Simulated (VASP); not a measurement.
The cell holds one MgI₂ (1T layered) monolayer, with vacuum along c. Ionisation potential and electron affinity count from the cell's own band edges, surface states included.

Data:

```xyz
3
Lattice="4.1452 0.0000 0.0000 -2.0726 3.5899 0.0000 0.0000 0.0000 19.6172" Properties=species:S:1:pos:R:3 pbc="T T T"
I      2.0726     1.1966     8.1423
I      0.0000     2.3932    11.4748
Mg     0.0000     0.0000     9.8086
```

Level of theory: PBEsol GGA, VASP's PBE PAW potentials (set 64) (plane waves; VASP). Run with 400 eV cut-off, 12×12×1 Γ-centred mesh, Gaussian smearing of 0.050 eV, potentials I Mg.

Unless said otherwise, spin-orbit coupling is left out, though it shifts the bands of the heavy elements here.

**Question.** Predict its ionisation potential, electron affinity, band gap (on the k-mesh).

**Answer.** 
| Quantity | Value |
|---|---|
| ionisation potential | 6.41 eV |
| electron affinity | 2.80 eV |
| band gap (on the k-mesh) | 3.61 eV |

The cell is a sheet with vacuum, built from MgI2 (1T layered).
